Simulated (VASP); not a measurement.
Data:

```
AlCl3
1.0
    5.06045     2.92232    -0.00140
    5.06045    -2.92232     0.00140
    0.00000    -1.89990    -5.66722
Al Cl
2 6
Direct
  0.83363   0.83363   0.00000
  0.16637   0.16637   0.00000
  0.78018   0.21982   0.76658
  0.21982   0.78018   0.23342
  0.42496   0.92963   0.76845
  0.92963   0.42496   0.23155
  0.57504   0.07037   0.23155
  0.07037   0.57504   0.76845
```

The numbers are results of LDA (Ceperley-Alder, Perdew-Zunger), VASP's LDA PAW potentials (set 64) (plane waves; VASP), not measurements. Settings: 400 eV cut-off, Gaussian smearing of 0.050 eV, potentials Al Cl.

Task: Predict the band gap (along the path) with the smallest direct gap where there is one.

Result: 
| Quantity | Value |
|---|---|
| band gap (along the path) | 4.92 eV |
| smallest direct gap (along the path) | 5.02 eV |

The compound is AlCl3 in the sg12 structure. It was relaxed first, which changed the volume by -5 %.
